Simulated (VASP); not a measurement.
OSZICAR of a VASP run on K2S (antifluorite):

OSZICAR:
```
       N       E                     dE             d eps       ncg     rms          rms(c)
DAV:   1     0.155018859549E+03    0.15502E+03   -0.11074E+04   512   0.128E+03
DAV:   2     0.140216625762E+01   -0.15362E+03   -0.15100E+03   592   0.338E+02
DAV:   3    -0.101048830654E+02   -0.11507E+02   -0.11488E+02   960   0.734E+01
DAV:   4    -0.103521508716E+02   -0.24727E+00   -0.24721E+00   728   0.103E+01
DAV:   5    -0.103647881293E+02   -0.12637E-01   -0.12637E-01   856   0.144E+00    0.501E+00
DAV:   6    -0.892807881975E+01    0.14367E+01   -0.43056E+00   656   0.850E+00    0.425E+00
DAV:   7    -0.885204456420E+01    0.76034E-01   -0.11951E+00   672   0.398E+00    0.352E+00
DAV:   8    -0.888171121860E+01   -0.29667E-01   -0.21432E-01   576   0.200E+00    0.483E-01
DAV:   9    -0.888492164091E+01   -0.32104E-02   -0.61712E-02   712   0.975E-01    0.571E-01
DAV:  10    -0.889489223646E+01   -0.99706E-02   -0.15103E-02   528   0.568E-01    0.149E-01
DAV:  11    -0.889594999814E+01   -0.10578E-02   -0.43081E-03   640   0.255E-01    0.390E-02
DAV:  12    -0.889664887960E+01   -0.69888E-03   -0.33069E-03   528   0.212E-01    0.923E-02
DAV:  13    -0.889661383841E+01    0.35041E-04   -0.42390E-04   768   0.661E-02    0.174E-02
DAV:  14    -0.889661894023E+01   -0.51018E-05   -0.16421E-05   592   0.185E-02    0.669E-03
DAV:  15    -0.889662076220E+01   -0.18220E-05   -0.48300E-06   592   0.984E-03    0.537E-03
DAV:  16    -0.889662136441E+01   -0.60220E-06   -0.18920E-06   440   0.492E-03    0.165E-03
DAV:  17    -0.889662149361E+01   -0.12921E-06   -0.22295E-07   544   0.208E-03    0.267E-04
DAV:  18    -0.889662150992E+01   -0.16310E-07   -0.14386E-08   568   0.706E-04
   1 F= -.88966215E+01 E0= -.88966215E+01  d E =0.000000E+00
```

Which electronic solver shows in the log?

It is blocked Davidson (ALGO = Normal, or the opening steps of other solvers). The INCAR had ALGO = Normal.

Can the final energy be trusted as converged?

The calculation finished and met its thresholds. It stopped with EDIFF = 1E-7, NELM = 100 (revPBE GGA, plane waves, VASP's PBE PAW potentials (set 64)).

The compound is K2S in the antifluorite structure. It was relaxed first, which changed the volume by +8 %.
